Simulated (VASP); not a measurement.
Output of a VASP run:

OSZICAR:
```
       N       E                     dE             d eps       ncg     rms          rms(c)
DAV:   1     0.201605589457E+02    0.20161E+02   -0.44812E+03  4128   0.125E+03
DAV:   2    -0.104280103572E+02   -0.30589E+02   -0.29206E+02  3993   0.172E+02
DAV:   3    -0.108243556689E+02   -0.39635E+00   -0.39577E+00  4324   0.258E+01
DAV:   4    -0.108283378511E+02   -0.39822E-02   -0.39824E-02  4368   0.238E+00
DAV:   5    -0.108284569878E+02   -0.11914E-03   -0.11916E-03  4410   0.356E-01    0.116E+01
DAV:   6    -0.101300452633E+02    0.69841E+00   -0.19677E+01  4133   0.741E+01    0.641E+00
DAV:   7    -0.970555093158E+01    0.42449E+00   -0.35419E+00  4177   0.312E+01    0.257E+00
DAV:   8    -0.968601895557E+01    0.19532E-01   -0.30673E-02  5832   0.162E+00    0.623E-01
DAV:   9    -0.968469430887E+01    0.13246E-02   -0.32834E-03  5367   0.544E-01    0.878E-02
DAV:  10    -0.968467692990E+01    0.17379E-04   -0.12975E-04  4188   0.994E-02    0.101E-02
DAV:  11    -0.968467439860E+01    0.25313E-05   -0.81800E-06  4309   0.304E-02    0.102E-02
DAV:  12    -0.968467379764E+01    0.60096E-06   -0.56484E-07  4038   0.116E-02    0.469E-04
DAV:  13    -0.968467376169E+01    0.35953E-07   -0.57767E-09  2078   0.785E-04
   1 F= -.96846738E+01 E0= -.96846738E+01  d E =0.000000E+00
```

**OUTCAR**
```
------------------------ aborting loop because EDIFF is reached ----------------------------------------
  FORCE on cell =-STRESS in cart. coord.  units (eV):
  Direction    XX          YY          ZZ          XY          YZ          ZX
  --------------------------------------------------------------------------------------
  Total       -0.0080635     -0.0080635     -0.0080635      0.0000000      0.0000000      0.0000000
  in kB       -1.0494960     -1.0494960     -1.0494960      0.0000000      0.0000000      0.0000000
  external PRESSURE =      -1.0494960 kB  Pullay stress =       0.0000000 kB
  volume of cell :       12.31
      direct lattice vectors                 reciprocal lattice vectors
     0.000000000  1.832628234  1.832628234    -0.272832204  0.272832204  0.272832204
     1.832628234  0.000000000  1.832628234     0.272832204 -0.272832204  0.272832204
     1.832628234  1.832628234  0.000000000     0.272832204  0.272832204 -0.272832204
  FREE ENERGIE OF THE ION-ELECTRON SYSTEM (eV)
  ---------------------------------------------------
  free  energy   TOTEN  =        -9.6846737617 eV

  energy  without entropy=       -9.6846737617  energy(sigma->0) =       -9.68467376

 total charge

# of ion       s       p       d       tot
------------------------------------------
    1        0.422   0.555   8.511   9.488
    2        0.493   0.037   0.000   0.530
--------------------------------------------------
tot          0.915   0.592   8.511  10.018
```
(Selected blocks of OUTCAR.)

### POSCAR
```
NiH
1
    0.0000000000     1.8326282343     1.8326282343
    1.8326282343     0.0000000000     1.8326282343
    1.8326282343     1.8326282343     0.0000000000
Ni H
1 1
Direct
  0.0000000000   0.0000000000   0.0000000000
  0.5000000000   0.5000000000   0.5000000000
```

Question: Reconstruct the remaining input files.

Answer: One answer among several that fit: the input of the run itself, PBEsol GGA, plane waves, VASP's PBE PAW potentials (set 64).

File KPOINTS:
```
Automatic mesh
0
Gamma
19 19 19
0 0 0
```

**INCAR**
```
ALGO = Normal
EDIFF = 1E-7
ENCUT = 400
GGA = PS
ISIF = 2
ISMEAR = -5
LASPH = .TRUE.
LCHARG = .TRUE.
LMAXMIX = 4
LORBIT = 11
LREAL = .FALSE.
LWAVE = .FALSE.
NEDOS = 601
NELM = 100
PREC = Accurate
SYSTEM = NiH
```

POTCAR, in this order: Ni H (PBE.64 set). Program: vasp_std.

For a metal the tetrahedron method with Blöchl corrections gives inexact stress and forces.

The structure comes from a computed database's NiH entry (Fm-3m); how it stands against other phases isn't given here. It was relaxed first. The run is not spin-polarised, so no magnetic state was tried. The electron count is odd and the run is not spin-polarised, which forces a metal.
